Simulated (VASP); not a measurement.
A run of VASP 6.6.1:

File INCAR:

```
PREC = Accurate
ENCUT = 520
EDIFF = 1E-7
ISMEAR = -1
SIGMA = 0.05
LREAL = False
LASPH = True
NELM = 100
ALGO = Fast
ISIF = 2
LWAVE = False
LCHARG = False
GGA = PE
NBANDS = 69
```

File KPOINTS:

```
Automatic mesh
0
Gamma
  4 3 2
```

POSCAR

```
HgBi4S7
1.0
    0.0940020000      4.0066300000      0.0466560000
    6.5203010000     -1.8504020000     -0.0171250000
    3.0531990000     -0.0631080000    -11.7358880000
Bi S Hg
4 7 1
Direct
    0.0727014309      0.2488715649      0.0597276518
    0.3013150779      0.6002163506      0.3739224038
    0.6790038523      0.3928147000      0.6625641496
    0.6712384166      0.4658142801      0.1508414387
    0.8758434457      0.7430197901      0.9387449964
    0.9826798298      0.9272065460      0.3056290668
    0.0143438538      0.0406229270      0.7130121350
    0.2775430144      0.5200218097      0.8476226659
    0.4023533001      0.7418722540      0.5412610135
    0.6897431771      0.3005671157      0.4414925778
    0.4650270467      0.0129334879      0.0085118242
    0.0035044508      0.9962449106      0.5014651477
```

Potentials or basis: VASP PAW PBE potentials, release 64 (Bi_d, S, Hg).

Command:

```sh
$ cat potpaw_PBE.64/Bi_d/POTCAR potpaw_PBE.64/S/POTCAR potpaw_PBE.64/Hg/POTCAR > POTCAR
$ mpirun -np 1 vasp_std > vasp.out
```

Hardware: 1 thread of Intel(R) Xeon(R) 6975P-C (Granite Rapids) (shared host).

Q: Estimate the wall time of this run.

A: It took 6 min on 1 thread of Intel(R) Xeon(R) 6975P-C (Granite Rapids), on a shared host, peak memory 0.49 GiB. Counts: scf iterations 17, k points 14.
